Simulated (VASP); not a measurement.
# BNCl2 in VASP: a series of runs

BNCl2 is run at these levels: PBE; tasks: single point.

All numbers are computed with VASP 6.6.1; they aren't measurements. Logs are shortened: lines on timing, memory, paths and dates and some standing lists are left out, and cuts for length are marked.

**1. The cell of the first run**

The cell holds an amorphous packing of atoms, 12 atoms: a = 6.129 Å, b = 6.252 Å, c = 7.221 Å, α = 94.18°, β = 99.28°, γ = 103.37°.

**2. Single point, PBE**

INCAR

```
PREC = Accurate ; ENCUT = 520
EDIFF = 1E-6 ; ISMEAR = -1
SIGMA = 0.1 ; LREAL = F
LASPH = T ; NELM = 80
ALGO = Normal ; ISIF = 2
LWAVE = F ; LCHARG = F
GGA = PE ; NBANDS = 45
```

KPOINTS

```
Automatic mesh
0
Gamma
  3 3 2
```

POSCAR

```
BNCl2
1.0
    6.0237330000     -0.9482990000     -0.6181620000
   -0.5550260000      6.2000320000     -0.5841280000
   -0.4273150000      0.1097300000      7.2076460000
Cl N B
6 3 3
Direct
    0.5477452836      0.2754113559      0.6711299091
    0.2673567871      0.9475238364      0.8674479864
    0.8801478607      0.2976800214      0.0352563371
    0.1433681813      0.4556044622      0.7280748923
    0.1099578231      0.7994736385      0.4389570028
    0.5223620988      0.6492699173      0.3679138984
    0.4965657945      0.0622527023      0.2226200692
    0.8283020294      0.3845955701      0.4017966310
    0.4586484569      0.3804191920      0.0296884099
    0.7945889462      0.9538431978      0.6678442881
    0.1808246939      0.2482314695      0.3424844819
    0.8272082136      0.7546202055      0.0909623579
```

Potentials or basis: VASP PAW PBE potentials, release 64 (Cl, N, B).

The run is started by

```bash
> cat potpaw_PBE.64/Cl/POTCAR potpaw_PBE.64/N/POTCAR potpaw_PBE.64/B/POTCAR > POTCAR
> mpirun -np 1 vasp_std > vasp.out
```

OUTCAR:

```text
PREC = Accurate
   ENCUT = 520
   EDIFF = 1E-6
   ISMEAR = -1
   LREAL = F
   LASPH = T
   NELM = 80
   ISIF = 2
   GGA = PE

 ion  position               nearest neighbor table
   1  0.548  0.275  0.671-
   2  0.267  0.948  0.867-
   3  0.880  0.298  0.035-
   4  0.143  0.456  0.728-
   5  0.110  0.799  0.439-
   6  0.522  0.649  0.368-
   7  0.497  0.062  0.223-
   8  0.828  0.385  0.402-
   9  0.459  0.380  0.030-
  10  0.795  0.954  0.668-
  11  0.181  0.248  0.342-
  12  0.827  0.755  0.091-

  LATTYP: Found a triclinic cell.
 ALAT       =     6.1291724162
 B/A-ratio  =     1.5850312756
 C/A-ratio  =     1.8740036239
 COS(alpha) =     0.0207730379
 COS(beta)  =     0.5090694557
 COS(gamma) =     0.7797277047

  Lattice vectors:

 A1 = (   6.0237330000,  -0.9482990000,  -0.6181620000)
 A2 = (   6.5787590000,  -7.1483310000,  -0.0340340000)
 A3 = (   5.8960220000,   5.1420030000,  -8.4099360000)

Analysis of symmetry for initial positions (statically):
=====================================================================
 Subroutine PRICEL returns:
 Original cell was already a primitive cell.

 Routine SETGRP: Setting up the symmetry group for a
 triclinic supercell.

 Subroutine GETGRP returns: Found  1 space group operations
 (whereof  1 operations were pure point group operations)
 out of a pool of  2 trial point group operations.

The static configuration has the point symmetry C_1 .

Analysis of symmetry for dynamics (positions and initial velocities):
=====================================================================
 Subroutine PRICEL returns:
 Original cell was already a primitive cell.

 Routine SETGRP: Setting up the symmetry group for a
 triclinic supercell.

 Subroutine GETGRP returns: Found  1 space group operations
 (whereof  1 operations were pure point group operations)
 out of a pool of  2 trial point group operations.

The dynamic configuration has the point symmetry C_1 .

 Subroutine INISYM returns: Found  1 space group operations
 (whereof  1 operations are pure point group operations),
 and found     1 'primitive' translations

----------------------------------------------------------------------------------------

                                     Primitive cell

  volume of cell :     263.9421

  direct lattice vectors                    reciprocal lattice vectors
     6.023733000 -0.948299000 -0.618162000     0.169551329  0.016102159  0.009806938
    -0.555026000  6.200032000 -0.584128000     0.025638854  0.163493383 -0.000969007
    -0.427315000  0.109730000  7.207646000     0.016619374  0.014630964  0.139504112

  length of vectors
     6.129172416  6.252172117  7.221135620     0.170596333  0.165494338  0.141250366

  position of ions in fractional coordinates (direct lattice)
     0.547745284  0.275411356  0.671129909
     0.267356787  0.947523836  0.867447986
     0.880147861  0.297680021  0.035256337
     0.143368181  0.455604462  0.728074892
     0.109957823  0.799473638  0.438957003
     0.522362099  0.649269917  0.367913898
     0.496565795  0.062252702  0.222620069
     0.828302029  0.384595570  0.401796631
     0.458648457  0.380419192  0.029688410
     0.794588946  0.953843198  0.667844288
     0.180824694  0.248231469  0.342484482
     0.827208214  0.754620205  0.090962358

  ion indices of the primitive-cell ions
   primitive index   ion index
                 1           1
                 2           2
                 3           3
                 4           4
                 5           5
                 6           6
                 7           7
                 8           8
                 9           9
                10          10
                11          11
                12          12

----------------------------------------------------------------------------------------

 KPOINTS: Automatic mesh

Automatic generation of k-mesh.
 Grid dimensions read from file:
 generate k-points for:    3    3    2

 Generating k-lattice:

  Cartesian coordinates                     Fractional coordinates (reciprocal lattice)
     0.056517110  0.005367386  0.003268979     0.333333333  0.000000000 -0.000000000
     0.008546285  0.054497794 -0.000323002     0.000000000  0.333333333 -0.000000000
     0.008309687  0.007315482  0.069752056     0.000000000  0.000000000  0.500000000

  Length of vectors
     0.056865444  0.055164779  0.070625183

  Shift w.r.t. Gamma in fractional coordinates (k-lattice)
     0.000000000  0.000000000  0.000000000

 Subroutine IBZKPT returns following result:
 ===========================================

 Found     10 irreducible k-points:

 Following reciprocal coordinates:
            Coordinates               Weight
  0.000000  0.000000  0.000000      1.000000
  0.333333  0.000000  0.000000      2.000000
  0.000000  0.333333 -0.000000      2.000000
  0.333333  0.333333  0.000000      2.000000
 -0.333333  0.333333 -0.000000      2.000000
  0.000000  0.000000  0.500000      1.000000
  0.333333  0.000000  0.500000      2.000000
  0.000000  0.333333  0.500000      2.000000
  0.333333  0.333333  0.500000      2.000000
 -0.333333  0.333333  0.500000      2.000000
   k-points           NKPTS =     10   k-points in BZ     NKDIM =     10   number of bands    NBANDS=     45
   number of dos      NEDOS =    301   number of ions     NIONS =     12
   total plane-waves  NPLWV = 124416
   dimension x,y,z NGX =    48 NGY =   48 NGZ =   54
   dimension x,y,z NGXF=    96 NGYF=   96 NGZF=  108
   ions per type =               6   3   3
   NGX,Y,Z   is equivalent  to a cutoff of  13.02, 12.76, 12.43 a.u.
   NGXF,Y,Z  is equivalent  to a cutoff of  26.04, 25.53, 24.86 a.u.
 SYSTEM =  unknown system
   PREC   = accura    normal or accurate (medium, high low for compatibility)
   ISTART =      0    job   : 0-new  1-cont  2-samecut
   ICHARG =      2    charge: 1-file 2-atom 10-const
   ISPIN  =      1    spin polarized calculation?
   LNONCOLLINEAR =      F non collinear calculations
   LSORBIT =      F    spin-orbit coupling
   LASPH  =      T    aspherical Exc in radial PAW
   ENCUT  =  520.0 eV  38.22 Ry    6.18 a.u.  11.40 11.62 13.43*2*pi/ulx,y,z
   NELM   =     80;   NELMIN=  2; NELMDL= -5     # of ELM steps
   EDIFF  = 0.1E-05   stopping-criterion for ELM
   LREAL  =      F    real-space projection
   EDIFFG = 0.1E-04   stopping-criterion for IOM
   NSW    =      0    number of steps for IOM
   IBRION =     -1    ionic relax: 0-MD 1-quasi-New 2-CG
   NFREE  =      0    steps in history (QN), initial steepest desc. (CG)
   ISIF   =      2    stress and relaxation
   ISYM   =      2    0-nonsym 1-usesym 2-fastsym
   POTIM  = 0.5000    time-step for ionic-motion
   TEBEG  =    0.0;   TEEND  =   0.0 temperature during run
   PSTRESS=    0.0 pullay stress
   NELECT =      66.0000    total number of electrons
   NUPDOWN=      -1.0000    fix difference up-down
   EMIN   =  10.00;   EMAX   =-10.00  energy-range for DOS
   EFERMI =   0.00;   METHOD = LEGACY
   ISMEAR =    -1;   SIGMA  =   0.10  broadening in eV -4-tet -1-fermi 0-gaus
   EFERMI_NEDOS =   21; number of points for ismear=-14 and -15
   IALGO  =     38    algorithm
   IMIX   =      4    mixing-type and parameters
     AMIX     =   0.40;   BMIX     =  1.00
     AMIX_MAG =   1.60;   BMIX_MAG =  1.00
  volume/ion in A,a.u.               =      22.00       148.43
  Fermi-wavevector in a.u.,A,eV,Ry     =   1.031383  1.949031 14.473207  1.063751
  Thomas-Fermi vector in A             =   2.165528
   LORBIT       =      0    0 simple, 1 ext, 2 COOP (PROOUT), +10 PAW based schemes
   GGA     = PE    functional components
   LHFCALC =     F    Hartree Fock is set to
   AEXX    =    0.0000 exact exchange contribution
   IVDW    =     0    specifies the selected vdW correction
   LEPSILON=     F    determine dielectric tensor
   LRPA    =     F    only Hartree local field effects (RPA)
 non-spin polarized calculation
  energy-cutoff  :      520.00
  volume of cell :      263.94
 maximum number of plane-waves:      7124
 NGX is ok and might be reduce to    48
   NGX = 23   NGY = 23   NGZ = 27

 number of electron      66.0000006 magnetization

 Free energy of the ion-electron system (eV)
  ---------------------------------------------------
  ext. energy  EPLUGINS =         0.00000000
  ---------------------------------------------------
  free energy    TOTEN  =       -25.93548078 eV

  energy without entropy =      -25.54390339  energy(sigma->0) =      -25.73969209

 E-fermi :  -0.0599     XC(G=0):  -8.4135

 val. band max:       -0.0663516857   @ k =  -0.3333   0.3333  -0.0000
 cond. band min:       0.0098932515   @ k =   0.3333   0.0000   0.5000
 fundamental gap:      0.0762449372
 Fermi energy:        -0.0599213493

 k-point     1 :       0.0000    0.0000    0.0000
  band No.  band energies     occupation
      1     -14.8076      2.00000
      2     -14.2313      2.00000
      3     -13.9856      2.00000
      4     -13.7727      2.00000
      5     -13.6369      2.00000
      6     -13.4753      2.00000
[... 37 lines left out ...]
     44       2.7451      0.00000
     45       2.9523      0.00000

 k-point     2 :       0.3333    0.0000    0.0000
  band No.  band energies     occupation
      1     -14.6448      2.00000
      2     -14.2437      2.00000
      3     -14.1354      2.00000
      4     -13.8133      2.00000
      5     -13.6243      2.00000
      6     -13.5093      2.00000
[... 376 lines left out ...]
 k-point    10 :      -0.3333    0.3333    0.5000
  band No.  band energies     occupation
      1     -14.4372      2.00000
      2     -14.3644      2.00000
      3     -14.0858      2.00000
      4     -13.9088      2.00000
      5     -13.7309      2.00000
      6     -13.5262      2.00000
[... 37 lines left out ...]
     44       2.6993      0.00000
     45       2.8957      0.00000

------------------------ aborting loop because EDIFF is reached ----------------------------------------

  FORCE on cell =-STRESS in cart. coord.  units (eV):
  Direction    XX          YY          ZZ          XY          YZ          ZX
  --------------------------------------------------------------------------------------
  -------------------------------------------------------------------------------------
  Total      -12.4572794    -14.0633859    -13.3393088      0.9068886     -1.8802068     -2.7735283
  in kB      -75.6179914    -85.3673547    -80.9720727      5.5049816    -11.4132030    -16.8358298
  external PRESSURE =     -80.6524729 kB  Pullay stress =       0.0000000 kB

 VOLUME and BASIS-vectors are now :
 -----------------------------------------------------------------------------
  energy-cutoff  :      520.00
  volume of cell :      263.94
      direct lattice vectors                 reciprocal lattice vectors
     6.023733000 -0.948299000 -0.618162000     0.169551329  0.016102159  0.009806938
    -0.555026000  6.200032000 -0.584128000     0.025638854  0.163493383 -0.000969007
    -0.427315000  0.109730000  7.207646000     0.016619374  0.014630964  0.139504112

 POSITION                                       TOTAL-FORCE (eV/Angst)
 -----------------------------------------------------------------------------------
      2.85983      1.26178      4.33780         0.713212     -0.259904     -0.740544
      0.71391      5.71633      5.53351         0.105425      0.336763      1.180808
      5.12149      1.01485     -0.46384         0.189196      0.370716      1.102262
      0.29962      2.76870      4.89295        -0.226345     -0.290823      0.005206
      0.03106      4.90066      2.62888        -1.144624      0.606224     -1.025979
      2.62899      3.57051      1.94963         0.467374     -0.222228     -0.593240
      2.86150     -0.06050      1.26125        -0.420900      2.211222     -0.602105
      4.60432      1.64312      2.15933         0.010037     -1.111648      0.054007
      2.53895      1.92693     -0.29175         0.240390     -1.332833      0.172896
      3.97160      5.23363      3.76523        -0.090647      0.272461     -0.287180
      0.80512      1.40515      2.21173         0.099823     -0.032527     -0.120994
      4.52518      3.90421     -0.29652         0.057058     -0.547423      0.854860
 -----------------------------------------------------------------------------------
    total drift:                               -0.000314     -0.000160     -0.000630

  FREE ENERGIE OF THE ION-ELECTRON SYSTEM (eV)
  ---------------------------------------------------
  free  energy   TOTEN  =       -25.9354807835 eV

  energy  without entropy=      -25.5439033901  energy(sigma->0) =      -25.73969209
```

Wall time 1.8 min (1 thread of Intel Xeon Platinum 8488C (Sapphire Rapids), shared host); peak memory 0.37 GiB.

Results:

```
Free energy            : -25.9355 eV
Pressure               : -8.1 GPa
Largest force          : 2.330 eV/Å
Band gap on the k mesh : zero (band 33 reaches 0.07 eV, above the bottom of band 34 at -0.11 eV)
```

Forces in eV/Å, atoms in the order of the input:
```
Cl   0.713 -0.260 -0.741
Cl   0.105  0.337  1.181
Cl   0.189  0.371  1.102
Cl  -0.226 -0.291  0.005
Cl  -1.145  0.606 -1.026
Cl   0.467 -0.222 -0.593
N   -0.421  2.211 -0.602
N    0.010 -1.112  0.054
N    0.240 -1.333  0.173
B   -0.091  0.272 -0.287
B    0.100 -0.033 -0.121
B    0.057 -0.547  0.855
```

Stress tensor (GPa, compression positive):
```
-7.56  0.55 -1.68
 0.55 -8.54 -1.14
-1.68 -1.14 -8.10
```

Levels at points of the mesh, in eV from the Fermi level:
| k point | band 29 | band 30 | band 31 | band 32 | band 33 | band 34 | band 35 | band 36 | band 37 | band 38 |
| --- | --- | --- | --- | --- | --- | --- | --- | --- | --- | --- |
| (0.00, 0.00, 0.00) | -0.66 | -0.61 | -0.47 | -0.17 | -0.02 | 0.16 | 0.24 | 0.33 | 0.54 | 0.89 |
| (0.00, 0.00, 0.50) | -0.74 | -0.57 | -0.40 | -0.10 | 0.13 | 0.27 | 0.34 | 0.39 | 0.45 | 0.75 |

Caveat: the k points lie up to 0.44 Å⁻¹ apart.

**3. Single point, PBE**

INCAR

```
SYSTEM = BNCl2
  ALGO = Normal
  EDIFF = 1E-7
  ENCUT = 520
  GGA = PE
  ISIF = 2
  ISMEAR = -1
  LASPH = .TRUE.
  LCHARG = .TRUE.
  LELF = .TRUE.
  LREAL = .FALSE.
  LVHAR = .TRUE.
  LWAVE = .FALSE.
  NBANDS = 45
  NELM = 60
  PREC = Accurate
  SIGMA = 0.1
```

KPOINTS

```
k-points
0
G
  3 3 2
  0 0 0
```

POSCAR

```
BNCl2
1.0
    6.0237330000     -0.9482990000     -0.6181620000
   -0.5550260000      6.2000320000     -0.5841280000
   -0.4273150000      0.1097300000      7.2076460000
Cl N B
6 3 3
Direct
    0.5453462660      0.2705323384      0.6710759452
    0.2728424383      0.9531029769      0.8682425528
    0.8789348935      0.2961372405      0.0424470355
    0.1433774784      0.4573640716      0.7303457563
    0.1110779326      0.8067436467      0.4283119218
    0.5230786241      0.6496413785      0.3674528476
    0.5081605342      0.0734181587      0.2046859868
    0.8400043252      0.3869176644      0.4037944143
    0.4541593883      0.3562828482      0.0351301747
    0.7683187293      0.9489548412      0.6607263364
    0.1814055621      0.2570295661      0.3267673234
    0.8406270171      0.7451083428      0.1046586256
```

Potentials or basis: VASP PAW PBE potentials, release 64 (Cl, N, B).

The run is started by

```bash
> cat potpaw_PBE.64/Cl/POTCAR potpaw_PBE.64/N/POTCAR potpaw_PBE.64/B/POTCAR > POTCAR
> mpirun -np 1 vasp_std > vasp.out
```

Wall time 2 min (1 thread of Intel Xeon Platinum 8488C (Sapphire Rapids), shared host); peak memory 0.36 GiB.

The run converged. Its results:

* Free energy: -26.9253 eV
* Pressure: -8.1 GPa
* Largest force: 3.349 eV/Å
* Band gap on the k mesh: zero (band 33 reaches 0.01 eV, above the bottom of band 34 at -0.11 eV)

Forces on the atoms (eV/Å):
```
Cl   0.873 -0.465 -0.800
Cl   0.253  0.514  1.380
Cl   0.510  0.356  1.152
Cl  -0.537 -0.054 -0.268
Cl  -1.246  0.488 -1.312
Cl   0.462 -0.281 -0.386
N   -0.661  2.993 -1.350
N    0.572 -1.058  0.071
N    0.152 -2.744  1.035
B   -0.447  0.390 -0.385
B   -0.271  0.232 -0.266
B    0.340 -0.371  1.128
```

Stress tensor (GPa, compression positive):
```
-6.92  0.66 -2.12
 0.66 -9.14 -1.04
-2.12 -1.04 -8.19
```

Levels at points of the mesh, in eV from the Fermi level:
```tsv
k point	band 29	band 30	band 31	band 32	band 33	band 34	band 35	band 36	band 37	band 38
(0.00, 0.00, 0.00)	-0.70	-0.63	-0.45	-0.15	0.00	0.16	0.28	0.36	0.48	0.97
(0.00, 0.00, 0.50)	-0.71	-0.55	-0.43	-0.07	0.06	0.28	0.32	0.37	0.52	0.97
```

Caveat: the k points lie up to 0.44 Å⁻¹ apart.

**4. Single point, PBE**

INCAR

```
PREC     = Accurate       # precision mode
ENCUT    = 520            # plane-wave cutoff, eV
EDIFF    = 1E-7           # SCF threshold, eV
ISMEAR   = -1             # smearing method
SIGMA    = 0.1            # smearing width, eV
LREAL    = False          # projectors in reciprocal space
LASPH    = True           # aspherical terms in the spheres
NELM     = 100            # most SCF steps
ALGO     = Normal         # electronic algorithm
ISIF     = 2              # what is computed and relaxed
LWAVE    = False          # write WAVECAR
LCHARG   = False          # write CHGCAR
GGA      = PE             # functional
NBANDS   = 45             # bands
```

KPOINTS

```
regular mesh
0
Gamma
  3 3 2
```

POSCAR

```
BNCl2
1.0
    6.0237330000     -0.9482990000     -0.6181620000
   -0.5550260000      6.2000320000     -0.5841280000
   -0.4273150000      0.1097300000      7.2076460000
Cl N B
6 3 3
Direct
    0.5417312805      0.2635895032      0.6678107805
    0.2788907344      0.9591541447      0.8703856219
    0.8799870309      0.2968720184      0.0516158537
    0.1424061393      0.4570082852      0.7308357541
    0.1093587217      0.8148224946      0.4186842750
    0.5237242475      0.6487814557      0.3637327419
    0.5175881276      0.0965328500      0.1854146073
    0.8564990119      0.3846370142      0.4039311021
    0.4471212088      0.3162010641      0.0421842632
    0.7443075049      0.9457905460      0.6551755394
    0.1817769856      0.2679811621      0.3135801793
    0.8528982539      0.7405659422      0.1260732829
```

The run is started by

```bash
> cat potpaw_PBE.64/Cl/POTCAR potpaw_PBE.64/N/POTCAR potpaw_PBE.64/B/POTCAR > POTCAR
> mpirun -np 1 vasp_std > vasp.out
```

Run time: 2 min. Hardware: 1 thread of Intel Xeon Platinum 8488C (Sapphire Rapids), shared host; peak memory 0.37 GiB.

Results (log left out):

```yaml
Free_energy: -29.6330 eV
Pressure: -8.0 GPa
Largest_force: 6.131 eV/Å
Band_gap_on_the_k_mesh: 0.05 eV, indirect (least direct gap 0.06 eV)
```

Forces on the atoms (eV/Å):
```
Cl   1.021 -0.709 -0.869
Cl   0.154  0.711  1.422
Cl   1.199  0.218  1.245
Cl  -0.838  0.183 -0.575
Cl  -1.321  0.451 -1.608
Cl   0.359 -0.343 -0.194
N   -1.251  4.785 -2.935
N    1.193 -1.042 -0.167
N    0.403 -5.391  2.892
B   -0.667  0.573 -0.396
B   -0.825  0.667 -0.249
B    0.573 -0.103  1.433
```

Stress tensor (GPa, compression positive):
```
-5.69  1.01 -2.98
 1.01 -9.85 -0.24
-2.98 -0.24 -8.43
```

Levels at points of the mesh, in eV from the valence-band top:
| k point | band 29 | band 30 | band 31 | band 32 | band 33 | band 34 | band 35 | band 36 | band 37 | band 38 |
| --- | --- | --- | --- | --- | --- | --- | --- | --- | --- | --- |
| (0.00, 0.00, 0.00) | -0.71 | -0.59 | -0.38 | -0.25 | -0.01 | 0.05 | 0.39 | 0.48 | 0.65 | 0.99 |
| (0.00, 0.00, 0.50) | -0.68 | -0.49 | -0.44 | -0.17 | 0.00 | 0.23 | 0.37 | 0.49 | 0.69 | 1.08 |

Caveat: the k points lie up to 0.44 Å⁻¹ apart.
